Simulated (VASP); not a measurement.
Computed with PBE GGA, VASP's PBE PAW potentials (set 64) (plane waves; VASP).

The input files of a VASP run:

File POSCAR:
```
C35Si35
1.0
  4.6409808260  -8.0384148411   0.0000000000
  4.6409808260   8.0384148411   0.0000000000
  0.0000000000   0.0000000000  10.1276834096
Si C
35 35
Cart
  0.0000000000   0.0000000000   0.0000000000
  0.0279247816  -0.0021944873   5.1099530474
  1.5969568612  -0.8597647362   7.5678405340
  1.5102401345   0.9047075135   2.5430815595
  1.5469920617   2.6794689342   0.0000000000
  1.5335703451   2.6304506805   5.0579980315
  3.0491476076   1.8036514836   7.5506133446
  3.0939887643   3.5726332841   2.5337438354
  3.0939887643   5.3589459069   0.0000000000
  3.0939887643   5.3589459069   5.0638417048
  4.6409808260   4.4657895955   7.5975855402
  4.6409808260   6.2521022183   2.5337438354
  1.5469920617  -2.6794689342   0.0000000000
  6.1669863724   5.3435121504   5.1104290485
  3.0939887643  -3.5726332841   7.5975855402
  3.1024771183  -1.8143988443   2.5625064563
  3.0939841233  -0.0000000000   0.0000000000
  4.6602501784  -0.8572487123   7.6229351318
  4.6527178665   0.9240238244   2.5593567468
  4.6409808260   2.6794769726   0.0000000000
  4.6252664649   2.6433684132   5.0265515745
  6.1879775287   1.7863126228   7.5975855402
  6.1879728877   3.5726332841   2.5337438354
  3.0939887643  -5.3589459069   0.0000000000
  3.0939887643  -5.3589459069   5.0638417048
  4.6409808260  -6.2521022183   7.5975855402
  4.6409808260  -4.4657895955   2.5337438354
  4.6409808260  -2.6794769726   0.0000000000
  4.6167641880  -2.6538022756   5.0815854061
  6.1879728877  -3.5726332841   7.5975855402
  6.1879775287  -1.7863126228   2.5337438354
  6.1879775287   0.0000000000   0.0000000000
  6.1808536231   0.0438977834   5.0203736876
  7.7349695903  -0.8931563114   7.5975855402
  7.7349695903   0.8931563114   2.5337438354
  0.0000000000   0.0000000000   8.2252993579
  0.0000000000   0.0000000000   3.1614576531
  1.5469920617   0.8931563114   0.6409810830
  1.5469920617   2.6794689342   8.2252993579
  1.5469920617   2.6794689342   3.1614576531
  3.0531017232   1.7624304923   5.6679377648
  3.0939887643   3.5726332841   0.6409810830
  3.0939887643   5.3589459069   8.2252993579
  3.0939887643   5.3589459069   3.1614576531
  4.6409808260   4.4657895955   5.7048227878
  4.6409808260   6.2521022183   0.6409810830
  1.5469920617  -2.6794689342   8.2252993579
  1.5469920617  -2.6794689342   3.1614576531
  3.0939887643  -3.5726332841   5.7048227878
  3.0939841233  -1.7863126228   0.6409810830
  3.1006856997  -0.0065432697   8.1908753620
  3.0800101301  -0.0385763528   3.1883669080
  4.6206950988  -0.9138311144   5.6732142879
  4.6409808260   0.8931643498   0.6409810830
  4.6409808260   2.6794769726   8.2252993579
  4.6409808260   2.6794769726   3.1614576531
  6.1879775287   1.7863126228   5.7048227878
  6.1879728877   3.5726332841   0.6409810830
  3.0939887643  -5.3589459069   8.2252993579
  3.0939887643  -5.3589459069   3.1614576531
  4.6409808260  -6.2521022183   5.7048227878
  4.6409808260  -4.4657895955   0.6409810830
  4.6409808260  -2.6794769726   8.2252993579
  4.6409808260  -2.6794769726   3.1614576531
  6.1879728877  -3.5726332841   5.7048227878
  6.1879775287  -1.7863126228   0.6409810830
  6.1879775287   0.0000000000   8.2252993579
  6.1879775287   0.0000000000   3.1614576531
  7.7349695903  -0.8931563114   5.7048227878
  7.7349695903   0.8931563114   0.6409810830
```

**KPOINTS**
```
Automatic mesh
0
Gamma
1 1 1
0 0 0
```

**INCAR**
```
! general
SYSTEM  = C35Si35
PREC    = Normal
ENCUT   = 400   ! plane-wave cut-off (eV)
LREAL   = Auto
LASPH   = .TRUE.   ! aspherical one-centre terms
ISYM    = 0
NELECT  = 279.0

! electronic loop
EDIFF   = 1E-5   ! SCF stop (eV)
NELM    = 100   ! most electronic steps
NELMIN  = 4
ALGO    = Fast   ! Davidson, then RMM-DIIS

! smearing
ISMEAR  = 0   ! Gaussian
SIGMA   = 0.05   ! width (eV)

! functional
GGA     = PE

! spin
ISPIN   = 2
MAGMOM  = 70*0.0429
NUPDOWN = 3

! ions
IBRION  = 2   ! conjugate gradients
NSW     = 60
ISIF    = 2   ! forces and stress, cell fixed
EDIFFG  = -0.03   ! ionic stop

! output
LWAVE   = .TRUE.
LCHARG  = .FALSE.
LORBIT  = 10
```

POTCAR, in this order: Si C (PBE.64 set). Program: vasp_gam.

At this cut-off the stress carries a Pulay error, which pulls relaxed volumes low. The cell is charged, with a uniform compensating background. The supercell is sampled at Γ alone, which is coarse: total energies, pressure and levels can be off, energies of defects by several tenths of an eV.

### Question
What does the run give for the energy per atom (σ→0)?

### Answer

| Item | Value |
|---|---|
| energy per atom (σ→0) | -7.435 eV/atom |

File OSZICAR:
```
...
  15 F= -.52044747E+03 E0= -.52044723E+03  d E =-.237489E-02  mag=     3.0000
       N       E                     dE             d eps       ncg     rms          rms(c)
DAV:   1    -0.520448172379E+03   -0.70863E-03   -0.19160E-01   760   0.111E+00    0.114E-01
RMM:   2    -0.520448303588E+03   -0.13121E-03   -0.32389E-03   708   0.136E-01    0.553E-02
RMM:   3    -0.520448290134E+03    0.13454E-04   -0.65847E-04   719   0.563E-02    0.296E-02
RMM:   4    -0.520448296555E+03   -0.64208E-05   -0.18343E-04   740   0.277E-02    0.177E-02
RMM:   5    -0.520448303506E+03   -0.69513E-05   -0.29182E-05   475   0.124E-02
  16 F= -.52044830E+03 E0= -.52044808E+03  d E =-.838464E-03  mag=     3.0000
```

The cell is a supercell with a defect, built from SiC (4h): vac_Si-vac_C, charge +1. NUPDOWN holds it in a high-spin state with three unpaired electrons. The highest filled spin-up level (8.17 eV) lies above the lowest empty spin-down level (7.75 eV), so this is probably an excited state and not the defect's ground state.
